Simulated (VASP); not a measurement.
Data:

```
HgSe
1.0
    0.00000     3.10080     3.10080
    3.10080     0.00000     3.10080
    3.10080     3.10080     0.00000
Hg Se
1 1
Direct
  0.00000   0.00000   0.00000
  0.25000   0.25000   0.25000
```

Computed with PBE GGA, VASP's PBE PAW potentials (set 64) (plane waves; VASP). Numerical set-up: 520 eV cut-off, 7×7×7 Γ-centred mesh, Gaussian smearing of 0.050 eV, potentials Hg Se.

Task: Give the stress tensor in GPa (positive for a compressed cell).

Result: 
```
1.53  0.00  0.00
0.00  1.53  0.00
0.00  0.00  1.53
```
The pressure is its mean diagonal, 1.53 GPa.

The compound is HgSe in the zinc blende structure. The cell was not relaxed at this level. The run is one of a series of settings (ENCUT = 520 against the base run), some of them coarse on purpose.
